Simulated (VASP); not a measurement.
# Al$_{2}$BiAs (ordered alloy on zincblende lattice): gaps by functional in VASP

```cif
data_structure
_symmetry_space_group_name_H-M 'P 1'
_symmetry_Int_Tables_number 1
_cell_length_a 7.3883
_cell_length_b 7.3883
_cell_length_c 7.3883
_cell_angle_alpha 33.444
_cell_angle_beta 33.444
_cell_angle_gamma 33.444
_cell_volume 109.09
loop_
_atom_site_label
_atom_site_type_symbol
_atom_site_fract_x
_atom_site_fract_y
_atom_site_fract_z
_atom_site_occupancy
As1 As 0.99956 0.99956 0.99956 1
Bi1 Bi 0.50104 0.50104 0.50104 1
Al1 Al 0.63181 0.63181 0.63181 1
Al2 Al 0.11758 0.11758 0.11758 1
```

All runs share this cell. Band v is the last that the valence electrons fill when counted band by band, and c is the next. A negative gap between them is a band overlap, as in a metal.

```json
{"level": "PBE", "gap (eV)": "-0.01", "least direct gap (eV)": "0.00", "pressure (GPa)": "1.6"}
{"level": "LDA", "gap (eV)": "-0.01", "least direct gap (eV)": "0.00", "pressure (GPa)": "-1.5"}
{"level": "PBEsol", "gap (eV)": "-0.01", "least direct gap (eV)": "0.00", "pressure (GPa)": "-0.2"}
```

Wall times with 4 atoms in the input: LDA single point, 2.9 min; PBE single point, 3.2 min; PBEsol single point, 3.3 min. They ran on one MPI rank of Intel Xeon 6975P-C. Launch command: `mpirun -np 1 vasp_std`. Each time covers all that its run computed. The hosts were shared with other jobs.
